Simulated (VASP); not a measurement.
A run of VASP 6.6.1 is set up as follows.

The input INCAR:

```
SYSTEM = Cr2CoF4
PREC     = Accurate       ! precision mode
ENCUT    = 520            ! plane-wave cutoff, eV
EDIFF    = 1E-6           ! SCF threshold, eV
ISMEAR   = -1             ! smearing method
SIGMA    = 0.1            ! smearing width, eV
LREAL    = .FALSE.        ! projectors in reciprocal space
LASPH    = .TRUE.         ! aspherical terms in the spheres
NELM     = 100            ! most SCF steps
ALGO     = Fast           ! electronic algorithm
ISIF     = 2              ! what is computed and relaxed
LWAVE    = .FALSE.        ! write WAVECAR
LCHARG   = .TRUE.         ! write CHGCAR
LELF     = .TRUE.         ! ELF
LVHAR    = .TRUE.       
NBANDS   = 74             ! bands
```

File KPOINTS:

```
Automatic mesh
0
G
  7 7 7
  0 0 0
```

POSCAR

```
Cr2CoF4
1.0
    0.0000000000      4.3476012800      4.3476012800
    4.3476012800      0.0000000000      4.3476012800
    4.3476012800      4.3476012800      0.0000000000
Co Cr F
2 4 8
Direct
    0.1250000000      0.1250000000      0.1250000000
    0.8750000000      0.8750000000      0.8750000000
    0.5000000000      0.5000000000      0.5000000000
    0.0000000000      0.5000000000      0.5000000000
    0.5000000000      0.5000000000      0.0000000000
    0.5000000000      0.0000000000      0.5000000000
    0.2610000000      0.2610000000      0.2610000000
    0.2830000000      0.7390000000      0.7390000000
    0.2610000000      0.2610000000      0.7170000000
    0.7390000000      0.2830000000      0.7390000000
    0.7170000000      0.2610000000      0.2610000000
    0.7390000000      0.7390000000      0.7390000000
    0.2610000000      0.7170000000      0.2610000000
    0.7390000000      0.7390000000      0.2830000000
```

Potentials or basis: VASP PAW LDA potentials, release 64 (Co, Cr_pv, F).

Launch:

```bash
$ cat potpaw_LDA.64/Co/POTCAR potpaw_LDA.64/Cr_pv/POTCAR potpaw_LDA.64/F/POTCAR > POTCAR
$ mpirun -np 1 vasp_std > vasp.out
```

(1) Estimate the largest force.

(2) What does it give for the pressure?

(3) Predict the band gap on the k mesh.

Answers

(1) 0.133 eV/Å.

(2) -10.3 GPa.

(3) none (metal or under the smearing width).

Caveat: the run has no spin polarisation; semilocal functionals often make such compounds metallic where correlation or magnetic order opens a gap, which also shifts bond lengths.

Timing: the LDA single point behind this (14 atoms in its input) took 15 min (wall time) on one MPI rank of AMD EPYC 9R45 (Zen 5). The host was shared, so the time is rough.
